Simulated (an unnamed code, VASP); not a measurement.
# Cross-check of NaI between VASP and the unnamed code, part 2 of 2

One calculation is typed for both programs; each brings its own data sets. How far apart do they land? Of the first pair: The structure shown is the end of the unnamed-code relaxation below.

VASP 6.6.1 and the unnamed code.

So far. Step 3 (VASP: single point, PBE, relaxed cell, pair 1): The run ends at a pressure of -0.02 GPa, with forces up to 0.0017 eV/Å.

## 5. The unnamed code: relaxation, PBE

Level of this step: the unnamed code beside VASP: Kohn-Sham DFT, plane waves, PBE (unnamed code).

The two programs are compared at the cell with which this relaxation starts, whose forces are those of its first step.

The structure compared here is the start of the unnamed-code relaxation; VASP solves that cell, so the two are compared at the walk's first step.

Input file input.yaml:

```yaml
crystal:
  lattice:
    - [3.235, 3.235, 0.0]
    - [-3.235, 3.235, 0.0]
    - [0.0, 0.0, 16.235]
  atoms:
    - { symbol: I, position: [0.5, 0.5, 0.40037] }
    - { symbol: I, position: [0.0, 0.0, 0.59963] }
    - { symbol: Na, position: [0.0, 0.0, 0.40037] }
    - { symbol: Na, position: [0.5, 0.5, 0.59963] }
  periodic: [true, true, false]
kpoints:
  mp_grid: { grid: [4, 4, 1] }
hamiltonian:
  xc: pbe
scf:
  occupations: { method: gaussian, width: 0.02 }
output:
  forces: true
  stress: true
  eigenvalues: true
  write_density: true
  write_potential: true
  elf: true
  volumetric_format: npy
relax:
  adjacent_minimum: "off"
  f_tol: 0.005
  max_steps: 80
  cell: { stress_2d_tol: 0.02 }
```

Launch:

```sh
> dft run input.yaml --threads 8 --pin off --max-ram 14336MiB --backend cpu --events-out ev --progress --plain --runs-dir out
```

Numbers of over 12 decimals in the logs are rounded to 6 here.

The program printed:

```text
[...]
--- Relaxed structure (5 steps of the walk, 5 accepted, 1 SCFs on fresh bases) ---
[...]
cell:  # Å, volume = 614.2118 Å³
    - [3.185210, 3.185210, 0.0]
    - [-3.185210, 3.185210, 0.0]
    - [0.0, 0.0, 30.2699722]
  atoms:
    - { symbol: I, position: [0.500000, 0.500000, 0.209610] }
    - { symbol: I, position: [0, 0, 0.326730] }
    - { symbol: Na, position: [0, 0, 0.221300] }
    - { symbol: Na, position: [0.500000, 0.500000, 0.315040] }
[key lines of the parts left out:]
SCF converged after 7 iterations
Free energy (F): -18003.570463 eV
Fermi energy:    -4.225697 eV
P = ½ c Tr σ = 0.0004 N/m
```

Elapsed: 12 s, on 8 threads of Arm Neoverse V1, shared host; peak memory 1 GiB.

## 6. VASP: single point, PBE, start cell, pair 2

The same cell, functional, mesh and smearing now go to VASP, with its own data sets.

Input file INCAR:

```
SYSTEM = NaI
PREC = Accurate
ENCUT = 400
EDIFF = 1E-06
NELM = 120
ISMEAR = 0
SIGMA = 0.02
LREAL = .FALSE.
ALGO = Normal
GGA = PE
NBANDS = 20
LORBIT = 11
LWAVE = .FALSE.
LCHARG = .FALSE.
ISIF = 2
LDIPOL = .TRUE.
IDIPOL = 3
DIPOL = 0.5 0.5 0.268
LVHAR = .TRUE.
LASPH = .TRUE.
GGA_COMPAT = .FALSE.
EFERMI = MIDGAP
NELMDL = -8
KPAR = 2
```

Input file POSCAR:

```
NaI
1.0
    3.2350000000      3.2350000000      0.0000000000
   -3.2350000000      3.2350000000      0.0000000000
    0.0000000000      0.0000000000     30.2699720000
I Na
2 2
Direct
    0.5000000000      0.5000000000      0.2147344900
    0.0000000000      0.0000000000      0.3216056163
    0.0000000000      0.0000000000      0.2147344900
    0.5000000000      0.5000000000      0.3216056163
```

Input file KPOINTS:

```
Automatic mesh
0
Gamma
4 4 1
0 0 0
```

Potentials, in the order of the species: I and Na_pv (PBE family, release 64).

Launch:

```sh
> mpirun -np 2 vasp_std
```

The program printed:

```text
[... set-up lines as in an earlier step ...]
 entering main loop
       N       E                     dE             d eps       ncg     rms          rms(c)
DAV:   1     0.166706819162E+03    0.16671E+03   -0.97400E+03   304   0.781E+02
DAV:   2     0.101903927858E+02   -0.15652E+03   -0.15287E+03   336   0.223E+02
DAV:   3    -0.996733791279E+01   -0.20158E+02   -0.20118E+02   288   0.680E+01
DAV:   4    -0.108319005237E+02   -0.86456E+00   -0.86433E+00   324   0.169E+01
[...]
DAV:  24    -0.105162736818E+02   -0.35273E-05   -0.36575E-08   228   0.930E-04    0.303E-04
DAV:  25    -0.105162751321E+02   -0.14503E-05   -0.94234E-09   204   0.511E-04    0.101E-04
DAV:  26    -0.105162757309E+02   -0.59882E-06    0.10758E-09   212   0.346E-04
   1 F= -.10516276E+02 E0= -.10516276E+02  d E =0.000000E+00
```

Hardware: 2 MPI ranks of Intel Xeon Platinum 8375C at 2.90GHz (Ice Lake), shared host.

Parts of OUTCAR (step 6):

```text
  Total       -0.5723803     -0.5723803     -0.0414878      0.0000000      0.0000000     -0.0000000
  in kB       -1.4474537     -1.4474537     -0.1049156      0.0000000      0.0000000     -0.0000000
  external PRESSURE =      -0.9999410 kB  Pullay stress =       0.0000000 kB

 POSITION                                       TOTAL-FORCE (eV/Angst)
 -----------------------------------------------------------------------------------
      0.00000      3.23500      6.50001        -0.000000     -0.000000     -0.162968
      0.00000      0.00000      9.73499         0.000000      0.000000      0.162968
      0.00000      0.00000      6.50001        -0.000000     -0.000000      0.146903
      0.00000      3.23500      9.73499         0.000000      0.000000     -0.146903
 -----------------------------------------------------------------------------------
    total drift:                               -0.000000      0.000000     -0.000257

  FREE ENERGIE OF THE ION-ELECTRON SYSTEM (eV)
  ---------------------------------------------------
  free  energy   TOTEN  =       -10.5162757309 eV

  energy  without entropy=      -10.5162757309  energy(sigma->0) =      -10.51627573

[... 1 part as in an earlier step ...]

[... 2 further parts left out ...]
[key lines of the parts left out:]
E-fermi :  -2.4870
```

The run ends at a pressure of -0.10 GPa, with forces up to 0.16 eV/Å.

## 7. Comparison

What differs besides the data sets and the points named for the pairs above, as far as they apply: the data sets hold 52 valence electrons in the unnamed code (on its default PAW (the set named soft_2) files) and 28 in VASP. Total energies have different zeros and are not compared.

Forces (eV/Å; atoms numbered as in POSCAR):

```tsv
atom	unnamed code x, y, z	VASP x, y, z
I1	0.000, 0.000, -0.161	0.000, 0.000, -0.163
I2	0.000, 0.000, 0.161	0.000, 0.000, 0.163
Na3	0.000, 0.000, 0.148	0.000, 0.000, 0.147
Na4	0.000, 0.000, -0.148	0.000, 0.000, -0.147
```

The forces differ by 0.8 meV/Å r.m.s., which is 0.9 % of the r.m.s. force of 0.090 eV/Å (both taken over all components). Where the cell holds vacuum, a pressure given here is an average over it and none of the material.

## 8. The unnamed code: relaxation, PBE

This run makes the geometry at which the two programs are then compared.

The structure compared here is the end of the unnamed-code relaxation.

This is the run of step 5 again, met here at its other cell.

## 9. VASP: single point, PBE, relaxed cell, pair 3

The same cell, functional, mesh and smearing now go to VASP, with its own data sets.

INCAR is that of step 6.

Input file POSCAR:

```
NaI
1.0
    3.1852101154      3.1852101154      0.0000000000
   -3.1852101154      3.1852101154      0.0000000000
    0.0000000000      0.0000000000     30.2699722000
I Na
2 2
Direct
    0.5000000000      0.5000000000      0.2096104864
    0.0000000000      0.0000000000      0.3267296164
    0.0000000000      0.0000000000      0.2212997027
    0.5000000000      0.5000000000      0.3150404001
```

KPOINTS is that of step 6.

Launch:

```sh
> mpirun -np 2 vasp_std
```

The program printed:

```text
[... set-up lines as in an earlier step ...]
 entering main loop
       N       E                     dE             d eps       ncg     rms          rms(c)
DAV:   1     0.174595776250E+03    0.17460E+03   -0.96100E+03   296   0.776E+02
[... 24 cycles as in an earlier step ...]
   1 F= -.10576423E+02 E0= -.10576423E+02  d E =0.000000E+00
```

OUTCAR, selected parts (step 9):

```text
[... 6 parts as in an earlier step ...]

[... 1 further part left out ...]
[key lines of the parts left out:]
E-fermi :  -2.6959
```

The run ends at a pressure of -0.02 GPa, with forces up to 0.0017 eV/Å.

## 10. Side by side

What differs besides the data sets and the points named for the pairs above, as far as they apply: the data sets hold 52 valence electrons in the unnamed code (on its default PAW (the set named soft_2) files) and 28 in VASP. Total energies have different zeros and are not compared.

Compared:

```tsv
quantity	unnamed code	VASP	difference
gap on the k mesh (eV)	3.919	3.915	+0.005
```

A gap on the mesh is an upper bound, since the band edges may lie between its points. Where the cell holds vacuum, a pressure given here is an average over it and none of the material.

## 11. Results

```json
{
  "difference in gap on the k mesh (single point, PBE, relaxed cell, pair 1)": "0.0046 eV",
  "r.m.s. force difference (single point, PBE, start cell, pair 2)": "0.77 meV/Å",
  "difference in gap on the k mesh (single point, PBE, relaxed cell, pair 3)": "0.0046 eV"
}
```

The r.m.s. force difference is 0.77 meV/Å (single point, PBE, start cell, pair 2), within the 12 meV/Å picked in this series as the mark of a large difference. The data sets hold unlike numbers of valence electrons (52 in the unnamed code and 28 in VASP), so part of the differences may come from the potentials. Pairs 1 and 3 hold one cell, so they aren't independent. Such differences can come from data sets, numerical settings and the points named under the comparisons, not from the functional's error against experiment.

[Lines on the potential files, build, host, timing and source positions are cut from VASP's logs without a mark.]

[Logs are printed without paths, hosts, clocks, repeated set-up lines and the standing remarks that a program may print on its own settings, such as how far it seeks lower states.]

[Hosts, paths, dates, database ids (printed as entryN), source tags and the programs' standing remarks are cut or masked in the printed files.]

[VASP runs that did not converge can be left out without a line of their own.]
